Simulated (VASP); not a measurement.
# HgSbF6 (P1) in VASP: single point with PBEsol

Aim: the single point of HgSbF6 with PBEsol.

Everything below comes from runs of VASP 6.6.1. Logs are shortened: lines on timing, memory, paths and dates and some standing lists are left out, and cuts for length are marked.

### Step 1. The crystal as given

The typed cell holds 8 atoms: a = 5.971 Å, b = 6.063 Å, c = 6.285 Å, α = 60.58°, β = 62.65°, γ = 89.36°.

The cell was built by a generator and needn't be a form met in nature.

### Step 2. Single point, PBEsol

File INCAR:

```
PREC     = Accurate       # precision mode
ENCUT    = 520            # plane-wave cutoff, eV
EDIFF    = 1E-7           # SCF threshold, eV
ISMEAR   = -1             # smearing method
SIGMA    = 0.0686         # smearing width, eV
LREAL    = False          # projectors in reciprocal space
LASPH    = True           # aspherical terms in the spheres
NELM     = 100            # most SCF steps
ALGO     = Fast           # electronic algorithm
ISIF     = 2              # what is computed and relaxed
LWAVE    = False          # write WAVECAR
LCHARG   = True           # write CHGCAR
GGA      = PS             # functional
LELF     = True           # ELF
LVHAR    = True         
NBANDS   = 40             # bands
```

File KPOINTS:

```
Automatic mesh
0
Gamma
  4 4 4
  0.5 0.5 0.5
```

File POSCAR:

```
HgSbF6
1.0
    0.0338315700      5.9699517800      0.0854612700
    6.0630070000      0.0338315700     -0.0143513100
    3.0593675400      2.9366945300     -4.6380861900
Hg Sb F
1 1 6
Direct
    0.9963100000      0.0008240000      0.0023510000
    0.4977720000      0.4925460000      0.0063300000
    0.2382510000      0.2497370000      0.0004350000
    0.2476850000      0.7515370000      0.9997260000
    0.7652090000      0.7662860000      0.9986040000
    0.7598650000      0.2490190000      0.9932650000
    0.2175660000      0.2177830000      0.5666180000
    0.7943960000      0.7845300000      0.4316150000
```

Potentials or basis: VASP PAW PBE potentials, release 64 (Hg, Sb, F).

The run is started by

```sh
> cat potpaw_PBE.64/Hg/POTCAR potpaw_PBE.64/Sb/POTCAR potpaw_PBE.64/F/POTCAR > POTCAR
> mpirun -np 1 vasp_std > vasp.out
```

OUTCAR:

```text
PREC = Accurate
   ENCUT = 520
   EDIFF = 1E-7
   ISMEAR = -1
   LREAL = False
   LASPH = True
   NELM = 100
   ISIF = 2
   GGA = PS

 ion  position               nearest neighbor table
   1  0.996  0.001  0.002-   8 2.01   5 2.01   7 2.04   6 2.05   3 2.09   4 2.12
   2  0.498  0.493  0.006-   6 2.14   4 2.15   3 2.17   5 2.28   7 2.62   8 2.69
   3  0.238  0.250  0.000-   1 2.09   2 2.17
   4  0.248  0.752  1.000-   1 2.12   2 2.15
   5  0.765  0.766  0.999-   1 2.01   2 2.28
   6  0.760  0.249  0.993-   1 2.05   2 2.14
   7  0.218  0.218  0.567-   1 2.04   2 2.62
   8  0.794  0.785  0.432-   1 2.01   2 2.69

  LATTYP: Found a triclinic cell.
 ALAT       =     6.2845642660
 B/A-ratio  =     0.9647635249
 C/A-ratio  =     0.9500514349
 COS(alpha) =     0.0112115547
 COS(beta)  =     0.4594263478
 COS(gamma) =     0.4911519625

  Lattice vectors:

 A1 = (  -3.0593675400,  -2.9366945300,   4.6380861900)
 A2 = (  -6.0630070000,  -0.0338315700,   0.0143513100)
 A3 = (  -0.0338315700,  -5.9699517800,  -0.0854612700)

Analysis of symmetry for initial positions (statically):
=====================================================================
 Subroutine PRICEL returns:
 Original cell was already a primitive cell.

 Routine SETGRP: Setting up the symmetry group for a
 triclinic supercell.

 Subroutine GETGRP returns: Found  1 space group operations
 (whereof  1 operations were pure point group operations)
 out of a pool of  2 trial point group operations.

The static configuration has the point symmetry C_1 .

Analysis of symmetry for dynamics (positions and initial velocities):
=====================================================================
 Subroutine PRICEL returns:
 Original cell was already a primitive cell.

 Routine SETGRP: Setting up the symmetry group for a
 triclinic supercell.

 Subroutine GETGRP returns: Found  1 space group operations
 (whereof  1 operations were pure point group operations)
 out of a pool of  2 trial point group operations.

The dynamic configuration has the point symmetry C_1 .

 Subroutine INISYM returns: Found  1 space group operations
 (whereof  1 operations are pure point group operations),
 and found     1 'primitive' translations

----------------------------------------------------------------------------------------

                                     Primitive cell

  volume of cell :     169.1263

  direct lattice vectors                    reciprocal lattice vectors
     0.033831570  5.969951780  0.085461270    -0.000678595  0.166011074  0.104665528
     6.063007000  0.033831570 -0.014351310     0.165202693 -0.002473720  0.107404472
     3.059367540  2.936694530 -4.638086190    -0.000523679  0.003066571 -0.214009940

  length of vectors
     5.970659299  6.063118374  6.284564266     0.196252414  0.197062857  0.214032550

  position of ions in fractional coordinates (direct lattice)
     0.996310000  0.000824000  0.002351000
     0.497772000  0.492546000  0.006330000
     0.238251000  0.249737000  0.000435000
     0.247685000  0.751537000  0.999726000
     0.765209000  0.766286000  0.998604000
     0.759865000  0.249019000  0.993265000
     0.217566000  0.217783000  0.566618000
     0.794396000  0.784530000  0.431615000

  ion indices of the primitive-cell ions
   primitive index   ion index
                 1           1
                 2           2
                 3           3
                 4           4
                 5           5
                 6           6
                 7           7
                 8           8

----------------------------------------------------------------------------------------

 KPOINTS: Automatic mesh

Automatic generation of k-mesh.
 Grid dimensions read from file:
 generate k-points for:    4    4    4

 Generating k-lattice:

  Cartesian coordinates                     Fractional coordinates (reciprocal lattice)
    -0.000169649  0.041502769  0.026166382     0.250000000 -0.000000000  0.000000000
     0.041300673 -0.000618430  0.026851118     0.000000000  0.250000000  0.000000000
    -0.000130920  0.000766643 -0.053502485    -0.000000000 -0.000000000  0.250000000

  Length of vectors
     0.049063104  0.049265714  0.053508137

  Shift w.r.t. Gamma in fractional coordinates (k-lattice)
     0.500000000  0.500000000  0.500000000

 Subroutine IBZKPT returns following result:
 ===========================================

 Found     32 irreducible k-points:

 Following reciprocal coordinates:
            Coordinates               Weight
  0.125000  0.125000  0.125000      2.000000
  0.375000  0.125000  0.125000      2.000000
 -0.375000  0.125000  0.125000      2.000000
 -0.125000  0.125000  0.125000      2.000000
  0.125000  0.375000  0.125000      2.000000
  0.375000  0.375000  0.125000      2.000000
[... 16 lines left out ...]
 -0.375000  0.375000  0.375000      2.000000
 -0.125000  0.375000  0.375000      2.000000
 [... further k-points ...]
   k-points           NKPTS =     32   k-points in BZ     NKDIM =     32   number of bands    NBANDS=     40
   number of dos      NEDOS =    301   number of ions     NIONS =      8
   total plane-waves  NPLWV = 110592
   dimension x,y,z NGX =    48 NGY =   48 NGZ =   48
   dimension x,y,z NGXF=    96 NGYF=   96 NGZF=   96
   ions per type =               1   1   6
   NGX,Y,Z   is equivalent  to a cutoff of  13.37, 13.16, 12.70 a.u.
   NGXF,Y,Z  is equivalent  to a cutoff of  26.73, 26.32, 25.39 a.u.
 SYSTEM =  unknown system
   PREC   = accura    normal or accurate (medium, high low for compatibility)
   ISTART =      0    job   : 0-new  1-cont  2-samecut
   ICHARG =      2    charge: 1-file 2-atom 10-const
   ISPIN  =      1    spin polarized calculation?
   LNONCOLLINEAR =      F non collinear calculations
   LSORBIT =      F    spin-orbit coupling
   LASPH  =      T    aspherical Exc in radial PAW
   ENCUT  =  520.0 eV  38.22 Ry    6.18 a.u.  11.10 11.27 11.69*2*pi/ulx,y,z
   NELM   =    100;   NELMIN=  2; NELMDL= -5     # of ELM steps
   EDIFF  = 0.1E-06   stopping-criterion for ELM
   LREAL  =      F    real-space projection
   EDIFFG = 0.1E-05   stopping-criterion for IOM
   NSW    =      0    number of steps for IOM
   IBRION =     -1    ionic relax: 0-MD 1-quasi-New 2-CG
   NFREE  =      0    steps in history (QN), initial steepest desc. (CG)
   ISIF   =      2    stress and relaxation
   ISYM   =      2    0-nonsym 1-usesym 2-fastsym
   POTIM  = 0.5000    time-step for ionic-motion
   TEBEG  =    0.0;   TEEND  =   0.0 temperature during run
   PSTRESS=    0.0 pullay stress
   NELECT =      59.0000    total number of electrons
   NUPDOWN=      -1.0000    fix difference up-down
   EMIN   =  10.00;   EMAX   =-10.00  energy-range for DOS
   EFERMI =   0.00;   METHOD = LEGACY
   ISMEAR =    -1;   SIGMA  =   0.07  broadening in eV -4-tet -1-fermi 0-gaus
   EFERMI_NEDOS =   21; number of points for ismear=-14 and -15
   IALGO  =     68    algorithm
   IMIX   =      4    mixing-type and parameters
     AMIX     =   0.40;   BMIX     =  1.00
     AMIX_MAG =   1.60;   BMIX_MAG =  1.00
  volume/ion in A,a.u.               =      21.14       142.67
  Fermi-wavevector in a.u.,A,eV,Ry     =   1.152449  2.177813 18.070428  1.328139
  Thomas-Fermi vector in A             =   2.289100
   LORBIT       =      0    0 simple, 1 ext, 2 COOP (PROOUT), +10 PAW based schemes
   GGA     = PS    functional components
   LHFCALC =     F    Hartree Fock is set to
   AEXX    =    0.0000 exact exchange contribution
   IVDW    =     0    specifies the selected vdW correction
   LEPSILON=     F    determine dielectric tensor
   LRPA    =     F    only Hartree local field effects (RPA)
 non-spin polarized calculation
 RMM-DIIS sequential band-by-band and
  energy-cutoff  :      520.00
  volume of cell :      169.13
 maximum number of plane-waves:      4573
 NGX is ok and might be reduce to    48
   NGX = 23   NGY = 23   NGZ = 23

 number of electron      59.0000004 magnetization

 Free energy of the ion-electron system (eV)
  ---------------------------------------------------
  ext. energy  EPLUGINS =         0.00000000
  ---------------------------------------------------
  free energy    TOTEN  =       -28.84214657 eV

  energy without entropy =      -28.81680824  energy(sigma->0) =      -28.82947741

 E-fermi :  -1.7626     XC(G=0):  -7.4618

 val. band max:       -1.8827438800   @ k =   0.1250   0.1250   0.1250
 cond. band min:      -1.7312317973   @ k =  -0.3750  -0.1250   0.3750
 fundamental gap:      0.1515120827
 Fermi energy:        -1.7625981848

 k-point     1 :       0.1250    0.1250    0.1250
  band No.  band energies     occupation
      1     -24.3858      2.00000
      2     -24.0753      2.00000
      3     -23.9232      2.00000
      4     -23.7690      2.00000
      5     -22.9621      2.00000
      6     -22.7795      2.00000
[... 32 lines left out ...]
     39       9.0782      0.00000
     40       9.5374      0.00000

 k-point     2 :       0.3750    0.1250    0.1250
  band No.  band energies     occupation
      1     -24.3397      2.00000
      2     -24.1159      2.00000
      3     -23.9175      2.00000
      4     -23.7818      2.00000
      5     -22.9671      2.00000
      6     -22.7799      2.00000
[... 32 lines left out ...]
     39       9.1368      0.00000
     40       9.6965      0.00000

 k-point     3 :      -0.3750    0.1250    0.1250
  band No.  band energies     occupation
      1     -24.3356      2.00000
      2     -24.1276      2.00000
      3     -23.8949      2.00000
      4     -23.7952      2.00000
      5     -22.9703      2.00000
      6     -22.7794      2.00000
[... 32 lines left out ...]
     39       9.1425      0.00000
     40       9.3892      0.00000

 k-point     4 :      -0.1250    0.1250    0.1250
  band No.  band energies     occupation
      1     -24.3830      2.00000
      2     -24.0873      2.00000
      3     -23.9009      2.00000
      4     -23.7803      2.00000
      5     -22.9653      2.00000
      6     -22.7791      2.00000
[... 32 lines left out ...]
     39       9.2046      0.00000
     40       9.3111      0.00000
[... 772 lines left out ...]
     39       8.9671      0.00000
     40       9.4708      0.00000

 k-point    23 :      -0.3750    0.3750    0.3750
  band No.  band energies     occupation
      1     -24.3216      2.00000
      2     -24.1053      2.00000
      3     -23.9114      2.00000
      4     -23.8179      2.00000
      5     -22.9689      2.00000
      6     -22.7812      2.00000
[... 32 lines left out ...]
     39       9.0800      0.00000
     40       9.1537      0.00000

 k-point    24 :      -0.1250    0.3750    0.3750
  band No.  band energies     occupation
      1     -24.3511      2.00000
      2     -24.0817      2.00000
      3     -23.9564      2.00000
      4     -23.7622      2.00000
      5     -22.9706      2.00000
      6     -22.7798      2.00000
[... 32 lines left out ...]
     39       9.1246      0.00000
     40       9.2408      0.00000

 [... further k-points ...]
[... 5 lines left out ...]
  --------------------------------------------------------------------------------------
  -------------------------------------------------------------------------------------
  Total        3.4691401      3.1254759     -1.9870530     -0.6043445     -0.4300641      0.0802967
  in kB       32.8640592     29.6084395    -18.8238661     -5.7251114     -4.0741081      0.7606716
  external PRESSURE =      14.5495442 kB  Pullay stress =       0.0000000 kB

 VOLUME and BASIS-vectors are now :
 -----------------------------------------------------------------------------
  energy-cutoff  :      520.00
  volume of cell :      169.13
      direct lattice vectors                 reciprocal lattice vectors
     0.033831570  5.969951780  0.085461270    -0.000678595  0.166011074  0.104665528
     6.063007000  0.033831570 -0.014351310     0.165202693 -0.002473720  0.107404472
     3.059367540  2.936694530 -4.638086190    -0.000523679  0.003066571 -0.214009940

 POSITION                                       TOTAL-FORCE (eV/Angst)
 -----------------------------------------------------------------------------------
      0.04590      5.95485      0.07423         0.033859      1.358916      0.421764
      3.02252      3.00693      0.00611         0.379352     -0.173326     -0.075296
      1.52355      1.43207      0.01476         1.972448      2.061476      0.021636
      7.62348      4.43998     -4.62643        -1.837147      1.825710      0.036450
      7.72698      7.52678     -4.57721        -2.862180     -2.753132     -0.052926
      4.57427      7.46170     -4.54548         2.336840     -2.336439     -0.062532
      3.06127      2.97021     -2.61256        -0.027829      0.061958      2.852309
      6.10396      6.03657     -1.94524         0.004656     -0.045164     -3.141405
 -----------------------------------------------------------------------------------
    total drift:                               -0.000269      0.000228     -0.000473

  FREE ENERGIE OF THE ION-ELECTRON SYSTEM (eV)
  ---------------------------------------------------
  free  energy   TOTEN  =       -28.8421465697 eV

  energy  without entropy=      -28.8168082437  energy(sigma->0) =      -28.82947741
```

Wall time 5 min (1 thread of Intel Xeon Platinum 8488C (Sapphire Rapids), shared host); peak memory 0.44 GiB.

Results:

```
Free energy            : -28.8421 eV
Pressure               : 1.5 GPa
Largest force          : 3.972 eV/Å
Band gap on the k mesh : none (metal or under the smearing width)
```

Forces on the atoms (eV/Å):
```
Hg   0.034  1.359  0.422
Sb   0.379 -0.173 -0.075
F    1.972  2.061  0.022
F   -1.837  1.826  0.036
F   -2.862 -2.753 -0.053
F    2.337 -2.336 -0.063
F   -0.028  0.062  2.852
F    0.005 -0.045 -3.141
```

Levels at points of the mesh, in eV from the Fermi level:
| k point | band 26 | band 27 | band 28 | band 29 | band 30 | band 31 | band 32 | band 33 |
| --- | --- | --- | --- | --- | --- | --- | --- | --- |
| (0.12, 0.12, 0.12) | -2.09 | -1.63 | -1.62 | -0.87 | -0.12 | 2.54 | 4.16 | 4.80 |

Caveat: the PAW data sets were made with another functional, which shifts forces and pressure a little; an odd number of electrons without spin polarisation forces a metal; a magnetic or distorted state may lie lower.
